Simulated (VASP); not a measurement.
Given:

```
CELL_PARAMETERS angstrom
      7.18894     0.00000     0.00000
      0.00000     3.44766     0.00000
      0.00000     0.00000    29.75092
ATOMIC_POSITIONS crystal
  O  0.25000 0.00000 0.26988
  O  0.75000 0.00000 0.39582
  O  0.56515 0.50000 0.31247
  O  0.93485 0.50000 0.31247
  O  0.25000 0.00000 0.36253
  O  0.25000 0.00000 0.51104
  O  0.05621 0.50000 0.43911
  O  0.44379 0.50000 0.43911
  O  0.75000 0.00000 0.48896
  O  0.75000 0.00000 0.63747
  O  0.55621 0.50000 0.56089
  O  0.94379 0.50000 0.56089
  O  0.25000 0.00000 0.60418
  O  0.06515 0.50000 0.68753
  O  0.43485 0.50000 0.68753
  O  0.75000 0.00000 0.73012
  Pb 0.75000 0.00000 0.32381
  Pb 0.25000 0.50000 0.31225
  Pb 0.25000 0.00000 0.43575
  Pb 0.75000 0.50000 0.44379
  Pb 0.75000 0.00000 0.56425
  Pb 0.25000 0.50000 0.55621
  Pb 0.25000 0.00000 0.67619
  Pb 0.75000 0.50000 0.68775
```

These are PBE GGA, VASP's PBE PAW potentials (set 64) (plane waves; VASP 6.6.1) values and carry that method's errors. Numerical set-up: PREC = Normal, LREAL = Auto, 450 eV cut-off, 4×8×1 Γ-centred mesh, first-order Methfessel-Paxton smearing of 0.10 eV, potentials O Pb_d.

Estimate the energy per atom (σ→0).

```
Item                           Result
---------------------  --------------
energy per atom (σ→0)  -5.243 eV/atom
```

The absolute energy has meaning only against runs of the same code, potentials and settings.

The cell is a thin slab with vacuum, built from PbO2 (rutile): (110) face.
